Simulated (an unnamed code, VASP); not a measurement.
One calculation of Li2MgH, two programs

INCAR

```
SYSTEM = Li2MgH
PREC     = Accurate       ! precision mode
ENCUT    = 600            ! plane-wave cutoff, eV
EDIFF    = 1E-7           ! SCF threshold, eV
ISMEAR   = 0              ! smearing method
SIGMA    = 0.1            ! smearing width, eV
LREAL    = .False.        ! projectors in reciprocal space
LASPH    = .True.         ! aspherical terms in the spheres
NELM     = 100            ! most SCF steps
ALGO     = Normal         ! electronic algorithm
ISIF     = 3              ! what is computed and relaxed
LWAVE    = .False.        ! write WAVECAR
LCHARG   = .False.        ! write CHGCAR
GGA      = PE             ! functional
IBRION   = 2              ! ionic algorithm
NSW      = 100            ! ionic steps
EDIFFG   = -0.01          ! ionic threshold
```

The input KPOINTS:

```
regular mesh
0
Gamma
  18 18 6
  0 0 0
```

The input POSCAR:

```
Li2MgH
1.0
    3.0654938765      0.0000000000      0.0000000000
   -1.5327469382      2.6547955722      0.0000000000
    0.0000000000      0.0000000000      7.9936312741
Li Mg H
2 1 1
Direct
    0.0000000000      0.0000000000      0.9874117626
    0.3333333333      0.6666666667      0.6782233408
    0.0000000000      0.0000000000      0.3721118278
    0.3333333333      0.6666666667      0.9055158888
```

Input for the unnamed code:

```yaml
crystal:
  lattice:
    - [3.0654938765, 0.0, 0.0]
    - [-1.5327469382, 2.6547955722, 0.0]
    - [0.0, 0.0, 7.9936312741]
  atoms:
    - { symbol: Li, position: [0.0, 0.0, 0.9874117626] }
    - { symbol: Li, position: [0.3333333333, 0.6666666667, 0.6782233408] }
    - { symbol: Mg, position: [0.0, 0.0, 0.3721118278] }
    - { symbol: H, position: [0.3333333333, 0.6666666667, 0.9055158888] }
basis:
  ecutwfc: 420
kpoints:
  mp_grid: { grid: [18, 18, 6] }
hamiltonian:
  xc: pbe
scf:
  occupations: { method: gaussian, width: 0.1 }
output:
  forces: true
  stress: true
  eigenvalues: true
  write_density: true
  write_potential: true
  elf: true
  volumetric_format: npy
relax:
  adjacent_minimum: "off"
  f_tol: 0.01
  max_steps: 80
  cell: { stress_tol: 0.05 }
```

Alike in both runs: task relaxation of cell and atoms; functional PBE; k mesh 18 × 18 × 6; occupations gaussian, width 0.1 eV; no spin polarisation.

|  | VASP | unnamed code |
| --- | --- | --- |
| version | VASP 6.6.1 | unnamed code |
| potentials or method | VASP PAW PBE potentials, release 64 (Li_sv, Mg, H) | scalar-relativistic, plane waves, PAW |
| plane-wave cutoff (eV) | 600 | 420 |
| valence electrons in the cell | 9 | 17 |

The unnamed code gave:

- gap on the k mesh at the Fermi level, each at its own relaxed structure (eV): none
- relaxed volume (Å³/atom): 16.33
- relaxed cell length with the largest relative difference (Å): 3.074

**Question.** What did VASP give for the same quantities?

**Answer.** gap on the k mesh at the Fermi level, each at its own relaxed structure (eV): none; relaxed volume (Å³/atom): 16.23; relaxed cell length with the largest relative difference (Å): 3.068.

A gap of «none» marks a metal or a gap that the smearing closes. The two sets of potentials don't hold the same shells in valence.

Caveats: the cutoff is under 1.25 times the usual one of these potentials, so pressure, stress and relaxed cells hold a basis-set (Pulay) error (VASP).

Cost of the runs:

|  | unnamed code | VASP |
| --- | --- | --- |
| wall time | 70 s | not given |
| run on | 1 thread | 1 core |
| processor | Arm Neoverse V2 | Intel Xeon Platinum 8488C (Sapphire Rapids) |
| launch command | `dft run input.yaml --threads 1 --pin off --max-ram 2048MiB --backend cpu --events-out ev --progress --plain --runs-dir out` | `mpirun -np 1 vasp_std > vasp.out` |

Each run was timed once on a shared host, so it is rough. The unnamed code's time covers its whole relaxation, of 4 steps. The unnamed code was a development build.
